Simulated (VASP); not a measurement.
# AlInSbAs (an interface model) in VASP: a series of runs

Runs on AlInSbAs (an interface model). Level: PBE. Tasks: electrostatic potential, relaxation of cell and atoms.

Program: VASP 6.6.1. These are calculated values, not measurements. Logs are shortened: lines on timing, memory, paths and dates and some standing lists are left out, and cuts for length are marked.

**1. The structure**

The cell holds a interface, 16 atoms: a = 4.346 Å, b = 6.146 Å, c = 17.385 Å, α = 90.00°, β = 90.00°, γ = 90.00°.

**2. Electrostatic potential, PBE**

File INCAR:

```
  PREC = Accurate
  ENCUT = 520
  EDIFF = 1E-7
  ISMEAR = 0
  SIGMA = 0.05
  LREAL = F
  LASPH = T
  NELM = 60
  ALGO = Normal
  ISIF = 2
  LWAVE = F
  LCHARG = T
  GGA = PE
  LVHAR = T
  KPAR = 8
```

File KPOINTS:

```
regular mesh
0
Gamma
  6 5 2
```

File POSCAR:

```
AlInSbAs
1.0
    4.3459368256      0.0000000000      0.0000000000
    0.0000000000      6.1460828000      0.0000000000
    0.0000000000      0.0000000000     17.3846693357
Al Sb In As
4 4 4 4
Direct
    0.0000000000      0.0000000000      0.0000000000
    0.5000000000      0.5000000000      0.1267431112
    0.0000000000      0.0000000000      0.2534862225
    0.5000000000      0.5000000000      0.3802293337
    0.0000000000      0.2500000000      0.1267431112
    0.5000000000      0.7500000000      0.0000000000
    0.0000000000      0.2500000000      0.3802293337
    0.5000000000      0.7500000000      0.2534862225
    0.0000000000      0.0000000000      0.5069724449
    0.5000000000      0.5000000000      0.6302293337
    0.0000000000      0.0000000000      0.7534862225
    0.5000000000      0.5000000000      0.8767431112
    0.0000000000      0.2500000000      0.6302293337
    0.5000000000      0.7500000000      0.5069724449
    0.0000000000      0.2500000000      0.8767431112
    0.5000000000      0.7500000000      0.7534862225
```

Potentials or basis: VASP PAW PBE potentials, release 64 (Al, Sb, In_d, As).

Run with:

```sh
$ cat potpaw_PBE.64/Al/POTCAR potpaw_PBE.64/Sb/POTCAR potpaw_PBE.64/In_d/POTCAR potpaw_PBE.64/As/POTCAR > POTCAR
$ mpirun -np 8 vasp_std > vasp.out
```

OUTCAR:

```text
PREC = Accurate
   ENCUT = 520
   EDIFF = 1E-7
   ISMEAR = 0
   LREAL = F
   LASPH = T
   NELM = 60
   ISIF = 2
   GGA = PE

 ion  position               nearest neighbor table
   1  0.000  0.000  0.000-  15 2.64   6 2.66   6 2.66   5 2.69
   2  0.500  0.500  0.127-   5 2.66   5 2.66   6 2.69   8 2.69
   3  0.000  0.000  0.253-   8 2.66   8 2.66   7 2.69   5 2.69
   4  0.500  0.500  0.380-   7 2.66   7 2.66  14 2.69   8 2.69
   5  0.000  0.250  0.127-   2 2.66   2 2.66   1 2.69   3 2.69
   6  0.500  0.750  0.000-  12 2.64   1 2.66   1 2.66   2 2.69
[... 8 lines left out ...]
  15  0.000  0.250  0.877-  11 2.64   1 2.64  12 2.66  12 2.66
  16  0.500  0.750  0.753-  12 2.64  10 2.64  11 2.66  11 2.66

  LATTYP: Found a simple orthorhombic cell.
 ALAT       =     4.3459368256
 B/A-ratio  =     1.4142135624
 C/A-ratio  =     4.0002121598

  Lattice vectors:

 A1 = (   4.3459368256,   0.0000000000,   0.0000000000)
 A2 = (   0.0000000000,   6.1460828000,   0.0000000000)
 A3 = (   0.0000000000,   0.0000000000,  17.3846693357)

Analysis of symmetry for initial positions (statically):
=====================================================================
 Subroutine PRICEL returns:
 Original cell was already a primitive cell.

 Routine SETGRP: Setting up the symmetry group for a
 simple orthorhombic supercell.

 Subroutine GETGRP returns: Found  2 space group operations
 (whereof  2 operations were pure point group operations)
 out of a pool of  8 trial point group operations.

The static configuration has the point symmetry C_1h.

Analysis of symmetry for dynamics (positions and initial velocities):
=====================================================================
 Subroutine PRICEL returns:
 Original cell was already a primitive cell.

 Routine SETGRP: Setting up the symmetry group for a
 simple orthorhombic supercell.

 Subroutine GETGRP returns: Found  2 space group operations
 (whereof  2 operations were pure point group operations)
 out of a pool of  8 trial point group operations.

The dynamic configuration has the point symmetry C_1h.

 Subroutine INISYM returns: Found  2 space group operations
 (whereof  2 operations are pure point group operations),
 and found     1 'primitive' translations

----------------------------------------------------------------------------------------

                                     Primitive cell

[... 121 lines left out ...]
   IBRION =     -1    ionic relax: 0-MD 1-quasi-New 2-CG
   NFREE  =      0    steps in history (QN), initial steepest desc. (CG)
   ISIF   =      2    stress and relaxation
   ISYM   =      2    0-nonsym 1-usesym 2-fastsym
   POTIM  = 0.5000    time-step for ionic-motion
   TEBEG  =    0.0;   TEEND  =   0.0 temperature during run
   PSTRESS=    0.0 pullay stress
   NELECT =     104.0000    total number of electrons
   NUPDOWN=      -1.0000    fix difference up-down
   EMIN   =  10.00;   EMAX   =-10.00  energy-range for DOS
   EFERMI =   0.00;   METHOD = LEGACY
   ISMEAR =     0;   SIGMA  =   0.05  broadening in eV -4-tet -1-fermi 0-gaus
   EFERMI_NEDOS =   21; number of points for ismear=-14 and -15
   IALGO  =     38    algorithm
   IMIX   =      4    mixing-type and parameters
     AMIX     =   0.40;   BMIX     =  1.00
     AMIX_MAG =   1.60;   BMIX_MAG =  1.00
  volume/ion in A,a.u.               =      29.02       195.85
  Fermi-wavevector in a.u.,A,eV,Ry     =   0.994191  1.878749 13.448215  0.988416
  Thomas-Fermi vector in A             =   2.126125
   LORBIT       =      0    0 simple, 1 ext, 2 COOP (PROOUT), +10 PAW based schemes
   GGA     = PE    functional components
   LHFCALC =     F    Hartree Fock is set to
   AEXX    =    0.0000 exact exchange contribution
   IVDW    =     0    specifies the selected vdW correction
   LEPSILON=     F    determine dielectric tensor
   LRPA    =     F    only Hartree local field effects (RPA)
 non-spin polarized calculation
 Gauss-broadening in eV      SIGMA  =   0.05
  energy-cutoff  :      520.00
  volume of cell :      464.35
 maximum number of plane-waves:     12576
   NGX = 17   NGY = 23   NGZ = 65

 number of electron     103.9999973 magnetization

 Free energy of the ion-electron system (eV)
  ---------------------------------------------------
  ext. energy  EPLUGINS =         0.00000000
  ---------------------------------------------------
  free energy    TOTEN  =       -63.39140601 eV

  energy without entropy =      -63.39140601  energy(sigma->0) =      -63.39140601

 E-fermi :   4.6233     XC(G=0):  -8.7554

 val. band max:        4.4183967618   @ k =   0.0000   0.0000   0.0000
 cond. band min:       4.8230289483   @ k =   0.0000   0.0000   0.0000
 fundamental gap:      0.4046321865
 Fermi energy:         4.6233286662

 k-point     1 :       0.0000    0.0000    0.0000
  band No.  band energies     occupation
      1     -10.0497      2.00000
      2     -10.0385      2.00000
      3     -10.0081      2.00000
      4      -9.9841      2.00000
      5      -9.9291      2.00000
      6      -9.9126      2.00000
[... 1549 lines left out ...]
     61       8.0564      0.00000
     62       8.0703      0.00000

------------------------ aborting loop because EDIFF is reached ----------------------------------------

  FORCE on cell =-STRESS in cart. coord.  units (eV):
  Direction    XX          YY          ZZ          XY          YZ          ZX
  --------------------------------------------------------------------------------------
  -------------------------------------------------------------------------------------
  Total        4.8495372      4.9652515      5.5518105      0.0000000      0.3761053      0.0000000
  in kB       16.7325693     17.1318233     19.1556531      0.0000000      1.2976923      0.0000000
  external PRESSURE =      17.6733486 kB  Pullay stress =       0.0000000 kB

 VOLUME and BASIS-vectors are now :
 -----------------------------------------------------------------------------
  energy-cutoff  :      520.00
  volume of cell :      464.35
      direct lattice vectors                 reciprocal lattice vectors
     4.345936826  0.000000000  0.000000000     0.230099985  0.000000000  0.000000000
     0.000000000  6.146082800  0.000000000     0.000000000  0.162705260  0.000000000
     0.000000000  0.000000000 17.384669336     0.000000000  0.000000000  0.057521945

 POSITION                                       TOTAL-FORCE (eV/Angst)
 -----------------------------------------------------------------------------------
      0.00000      0.00000      0.00000         0.000000      0.618001     -0.629706
      2.17297      3.07304      2.20339         0.000000      0.114137      0.020056
      0.00000      0.00000      4.40677         0.000000      0.117917     -0.010895
      2.17297      3.07304      6.61016         0.000000      0.645615      0.736705
      0.00000      1.53652      2.20339         0.000000     -0.100883     -0.018569
      2.17297      4.60956      0.00000         0.000000      0.790112      1.239031
[... 8 lines left out ...]
      0.00000      1.53652     15.24189         0.000000     -0.496050      0.754787
      2.17297      4.60956     13.09911         0.000000      0.067565     -0.038362
 -----------------------------------------------------------------------------------
    total drift:                                0.000000     -0.000432      0.000045

  FREE ENERGIE OF THE ION-ELECTRON SYSTEM (eV)
  ---------------------------------------------------
  free  energy   TOTEN  =       -63.3914060103 eV

  energy  without entropy=      -63.3914060102  energy(sigma->0) =      -63.39140601
```

Run time: 3.3 min. Hardware: 8 MPI ranks of Intel Xeon Platinum 8488C (Sapphire Rapids), shared host; peak memory 0.91 GiB.

What came out:

```
Free energy            : -63.3914 eV
Pressure               : 1.8 GPa
Largest force          : 1.470 eV/Å
Band gap on the k mesh : 0.40 eV, direct
```

Forces in eV/Å, atoms in the order of the input:
```
Al   0.000  0.618 -0.630
Al   0.000  0.114  0.020
Al   0.000  0.118 -0.011
Al   0.000  0.646  0.737
Sb   0.000 -0.101 -0.019
Sb   0.000  0.790  1.239
Sb   0.000  0.548 -0.862
Sb   0.000 -0.088  0.034
In   0.000 -0.661  0.702
In   0.000 -0.106 -0.025
In   0.000 -0.111  0.013
In   0.000 -0.887 -1.034
As   0.000  0.083  0.021
As   0.000 -0.535 -0.902
As   0.000 -0.496  0.755
As   0.000  0.068 -0.038
```

Levels at points of the mesh, in eV from the valence-band top:
| k point | band 49 | band 50 | band 51 | band 52 | band 53 | band 54 | band 55 | band 56 |
| --- | --- | --- | --- | --- | --- | --- | --- | --- |
| (0.00, 0.00, 0.00) | -0.23 | -0.01 | 0.00 | 0.00 | 0.40 | 1.35 | 1.60 | 1.85 |
| (0.50, 0.00, 0.00) | -2.01 | -2.00 | -0.98 | -0.98 | 1.36 | 1.36 | 1.66 | 1.66 |
| (0.00, 0.00, 0.50) | -0.35 | -0.29 | -0.09 | -0.03 | 1.13 | 1.44 | 1.62 | 1.77 |
| (0.50, 0.00, 0.50) | -1.49 | -1.48 | -1.39 | -1.37 | 1.52 | 1.52 | 1.68 | 1.69 |

Caveat: spin-orbit coupling is left out, which moves the levels of the heavy elements.

**3. Relaxation of cell and atoms, PBE**

File INCAR:

```
PREC = Accurate
ENCUT = 600
EDIFF = 1E-6
ISMEAR = 0
SIGMA = 0.05
LREAL = F
LASPH = T
NELM = 80
ALGO = Normal
ISIF = 3
LWAVE = F
LCHARG = F
GGA = PE
IBRION = 2
NSW = 40
EDIFFG = -0.02
LATTICE_CONSTRAINTS = .FALSE. .FALSE. .TRUE.
KPAR = 8
```

File KPOINTS:

```
Automatic mesh
0
Gamma
  6 5 2
```

POSCAR is that of step 2.

Potentials or basis: VASP PAW PBE potentials, release 64 (Al, Sb, In_d, As).

Run with:

```sh
$ cat potpaw_PBE.64/Al/POTCAR potpaw_PBE.64/Sb/POTCAR potpaw_PBE.64/In_d/POTCAR potpaw_PBE.64/As/POTCAR > POTCAR
$ mpirun -np 8 vasp_std > vasp.out
```

Run time: 29 min. Hardware: 8 MPI ranks of Intel Xeon 6975P-C (Granite Rapids), shared host; peak memory 1.1 GiB.

It converged, with:

* Free energy: -63.8570 eV
* Relaxed volume: 29.42 Å³/atom
* Relaxed cell: a = 4.346 Å, b = 6.146 Å, c = 17.625 Å, α = 90.00°, β = 90.00°, γ = 90.00°
* Space group after relaxing (to 0.05 Å): Pmn2_1 (No. 31)
* Energy gained by relaxing: 29.1 meV/atom
* Ionic steps: 24
* Pressure after relaxing: 0.7 GPa
* Largest force after relaxing: 0.016 eV/Å
* Band gap on the k mesh: 0.17 eV, direct

Forces on the atoms (eV/Å):
```
Al   0.000  0.006  0.001
Al   0.000  0.007 -0.003
Al   0.000  0.008 -0.004
Al   0.000  0.006 -0.002
Sb   0.000  0.000  0.005
Sb   0.000  0.000  0.000
Sb   0.000 -0.005  0.001
Sb   0.000  0.004 -0.008
In   0.000 -0.012  0.008
In   0.000 -0.009  0.006
In   0.000 -0.009  0.000
In   0.000 -0.015 -0.007
As   0.000  0.000 -0.001
As   0.000  0.009  0.004
As   0.000  0.006 -0.006
As   0.000  0.004  0.007
```

Stress tensor (GPa, compression positive):
```
1.29 0.00 0.00
0.00 0.88 0.00
0.00 0.00 0.03
```

The path:
| step | energy change (eV) | largest force (eV/Å) | pressure (GPa) | volume (Å³) |
| --- | --- | --- | --- | --- |
| 1 | 0.0000 | 1.4696 | 1.78 | 464.35 |
| 2 | -0.3226 | 0.6561 | 0.66 | 472.17 |
| 3 | -0.3372 | 0.5621 | 0.41 | 474.37 |
| 4 | -0.4018 | 0.2202 | 0.71 | 471.08 |
| 5 | -0.4043 | 0.2345 | 0.79 | 470.32 |
| 6 | -0.4178 | 0.1252 | 0.73 | 470.86 |
| 7 | -0.4211 | 0.1339 | 0.69 | 471.29 |
| 8 | -0.4274 | 0.1077 | 0.68 | 471.37 |
| 9 | -0.4401 | 0.1153 | 0.64 | 471.62 |
| 10 | -0.4376 | 0.2455 | 0.59 | 472.12 |
| 11 | -0.4436 | 0.1603 | 0.61 | 471.84 |
| 12 | -0.4479 | 0.1524 | 0.67 | 471.35 |
| 13 | -0.4539 | 0.1294 | 0.83 | 469.89 |
| 14 | -0.4570 | 0.0753 | 0.78 | 470.37 |
| 15 | -0.4591 | 0.0870 | 0.68 | 471.30 |
| 16 | -0.4609 | 0.0718 | 0.68 | 471.27 |
| 17 | -0.4624 | 0.0736 | 0.68 | 471.22 |
| 18 | -0.4626 | 0.0779 | 0.68 | 471.20 |
| 19 | -0.4636 | 0.0430 | 0.71 | 471.00 |
| 20 | -0.4639 | 0.0513 | 0.72 | 470.83 |
| 21 | -0.4639 | 0.0555 | 0.73 | 470.79 |
| 22 | -0.4646 | 0.0305 | 0.74 | 470.84 |
| 23 | -0.4647 | 0.0335 | 0.73 | 470.88 |
| 24 | -0.4651 | 0.0165 | 0.73 | 470.77 |

Final structure:
```
Al Sb In As
1.0
     4.34594    0.00000    0.00000
     0.00000    6.14608    0.00000
     0.00000    0.00000   17.62497
Al Sb In As
4 4 4 4
Direct
  0.00000 0.01883 0.99854
  0.50000 0.51819 0.13057
  0.00000 0.01815 0.25156
  0.50000 0.51880 0.38349
  0.00000 0.26486 0.12549
  0.50000 0.76680 0.00521
  0.00000 0.26697 0.37681
  0.50000 0.76483 0.25662
  0.00000 0.98588 0.50521
  0.50000 0.48190 0.62677
  0.00000 0.98198 0.75506
  0.50000 0.48603 0.87668
  0.00000 0.23055 0.63037
  0.50000 0.73287 0.50242
  0.00000 0.23287 0.87953
  0.50000 0.73049 0.75145
```

Levels at points of the mesh, in eV from the valence-band top:
| k point | band 50 | band 51 | band 52 | band 53 | band 54 | band 55 |
| --- | --- | --- | --- | --- | --- | --- |
| (0.00, 0.00, 0.00) | -0.21 | -0.07 | 0.00 | 0.17 | 1.29 | 1.54 |
| (0.50, 0.00, 0.00) | -1.99 | -1.09 | -1.09 | 1.35 | 1.35 | 1.58 |
| (0.00, 0.00, 0.50) | -0.31 | -0.14 | -0.01 | 0.91 | 1.49 | 1.52 |
| (0.50, 0.00, 0.50) | -1.61 | -1.41 | -1.41 | 1.57 | 1.57 | 1.59 |

Caveat: spin-orbit coupling is left out, which moves the levels of the heavy elements. A hybrid or GW would open this gap; PBE tends to underestimate it.

**4. Electrostatic potential, PBE**

This run uses another cell than the first one, of 29.42 Å³/atom, 1.014 times its volume.

File INCAR:

```
SYSTEM = AlInSbAs
  PREC = Accurate
  ENCUT = 520
  EDIFF = 1E-6
  ISMEAR = 0
  SIGMA = 0.05
  LREAL = .FALSE.
  LASPH = .TRUE.
  NELM = 80
  ALGO = Normal
  ISIF = 2
  LWAVE = .FALSE.
  LCHARG = .TRUE.
  GGA = PE
  LVHAR = .TRUE.
  KPAR = 8
```

File KPOINTS:

```
regular mesh
0
G
  6 5 2
  0 0 0
```

File POSCAR:

```
AlInSbAs                                
1.0
    4.3459368256      0.0000000000      0.0000000000
    0.0000000000      6.1460828000      0.0000000000
    0.0000000000      0.0000000000     17.6249740676
  Al              Sb              In              As            
     4     4     4     4
Direct
     0.0000000000000000    0.0188328816078991    0.9985423320032796
     0.5000000000000000    0.5181875640948672    0.1305719917124658
     0.0000000000000000    0.0181468176063541    0.2515593316993029
     0.5000000000000000    0.5187949288120477    0.3834858228036284
     0.0000000000000000    0.2648617266263149    0.1254872337772865
     0.5000000000000000    0.7668008199017274    0.0052106799891224
     0.0000000000000000    0.2669707166050757    0.3768131501639793
     0.5000000000000000    0.7648336740128727    0.2566240753530798
     0.0000000000000000    0.9858820070326687    0.5052145055585923
     0.5000000000000000    0.4818996797312829    0.6267736957537432
     0.0000000000000000    0.9819752858275874    0.7550590688556806
     0.5000000000000000    0.4860336368943183    0.8766766406557078
     0.0000000000000000    0.2305487664283127    0.6303679629434066
     0.5000000000000000    0.7328694698148214    0.5024176030276699
     0.0000000000000000    0.2328692937157919    0.8795302413793687
     0.5000000000000000    0.7304927312880574    0.7514452237236946
```

Run with:

```sh
$ cat potpaw_PBE.64/Al/POTCAR potpaw_PBE.64/Sb/POTCAR potpaw_PBE.64/In_d/POTCAR potpaw_PBE.64/As/POTCAR > POTCAR
$ mpirun -np 8 vasp_std > vasp.out
```

Wall time 1.7 min (8 MPI ranks of Intel Xeon 6975P-C (Granite Rapids), shared host); peak memory 0.92 GiB.

It converged, with:

- Free energy: -63.8569 eV
- Pressure: 0.7 GPa
- Largest force: 0.017 eV/Å
- Band gap on the k mesh: 0.17 eV, direct

Forces on the atoms (eV/Å):
```
Al   0.000  0.006  0.001
Al   0.000  0.007 -0.003
Al   0.000  0.008 -0.005
Al   0.000  0.006 -0.002
Sb   0.000  0.000  0.005
Sb   0.000  0.000  0.000
Sb   0.000 -0.005  0.001
Sb   0.000  0.004 -0.008
In   0.000 -0.012  0.008
In   0.000 -0.009  0.006
In   0.000 -0.008 -0.001
In   0.000 -0.015 -0.007
As   0.000  0.000 -0.001
As   0.000  0.009  0.004
As   0.000  0.006 -0.006
As   0.000  0.004  0.007
```

Stress tensor (GPa, compression positive):
```
1.28 0.00 0.00
0.00 0.87 0.00
0.00 0.00 0.03
```

Levels at points of the mesh, in eV from the valence-band top:
```csv
k point,band 49,band 50,band 51,band 52,band 53,band 54,band 55,band 56
"(0.00, 0.00, 0.00)",-0.24,-0.21,-0.07,0.00,0.17,1.29,1.54,1.85
"(0.50, 0.00, 0.00)",-1.99,-1.99,-1.09,-1.09,1.35,1.35,1.58,1.58
"(0.00, 0.00, 0.50)",-0.47,-0.31,-0.14,-0.01,0.91,1.49,1.52,1.75
"(0.50, 0.00, 0.50)",-1.61,-1.61,-1.41,-1.41,1.57,1.57,1.59,1.59
```

Caveat: spin-orbit coupling is left out, which moves the levels of the heavy elements.

**5. The runs side by side**

| task | cell | cutoff (eV) | gap on the mesh (eV) | pressure (GPa) | largest force (eV/Å) |
| --- | --- | --- | --- | --- | --- |
| electrostatic potential | Pm, 29.02 Å³/atom | 520 | 0.40 | 1.8 | 1.47 |
| relaxation of cell and atoms | relaxed | 600 | 0.17 | 0.7 | 0.02 |
| electrostatic potential | Pm, 29.42 Å³/atom | 520 | 0.17 | 0.7 | 0.02 |

Alike in all rows: level PBE; potentials or basis VASP PAW PBE potentials, release 64 (Al, Sb, In_d, As); no spin polarisation; k mesh 6 × 5 × 2; smearing gaussian 0.05 eV.

Caveats: spin-orbit coupling is left out, which moves the levels of the heavy elements.

Absolute energies hang on the potentials; compare differences alone.
